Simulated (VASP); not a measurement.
Energy against volume of HgSe (zinc blende). Method: PBE GGA, VASP's PBE PAW potentials (set 64) (plane waves; VASP). Run with 520 eV cut-off, 10×10×10 Γ-centred mesh, first-order Methfessel-Paxton smearing of 0.10 eV, potentials Hg Se.

```
V (Å³/atom)  E (eV/atom)
-----------  -----------
28.955          -2.02738
29.879          -2.04039
30.803          -2.04453
31.727          -2.04126
```

Question: Fit these four points and predict the energy of the run at 32.651 Å³/atom.

Answer: A cubic in V^(−2/3), the third-order Birch-Murnaghan form, passes through the four points with V0 = 30.83 Å³/atom and B0 = 43 GPa, and gives -2.0318 eV/atom there. The run gave -2.0318 eV/atom, -0.0 meV/atom from the fit; all five points give B0 = 42 GPa.

The compound is HgSe in the zinc blende structure. It was relaxed first, which changed the volume by +10 %.
